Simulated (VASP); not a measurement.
A 63-atom supercell of PbTe (rock salt) holds Pb vacancy in charge state -1. It is relaxed twice, with the total moment held at 1 and at 3 μB. All values below come from PBE GGA, VASP's PBE PAW potentials (set 64) (plane waves; VASP). Settings: PREC = Normal, LREAL = Auto, ISYM = 0, NELECT = 317.0, EDIFF = 1E-5, 400 eV cut-off, 1×1×1 Γ-centred mesh, Gaussian smearing of 0.050 eV, potentials Te Pb.

The cell is charged, with a uniform compensating background. The supercell is sampled at Γ alone, which is coarse: total energies, pressure and levels can be off, energies of defects by several tenths of an eV. Spin–orbit coupling is left out. It narrows the gap of PbTe strongly, and so would lower the cost of a state that lifts an electron across the gap.

Task: Which spin state lies lower, and by how much?

Result: The state with 1 μB lies lower, by 0.73 eV.

The cell is a supercell with a defect, built from PbTe (rock salt).
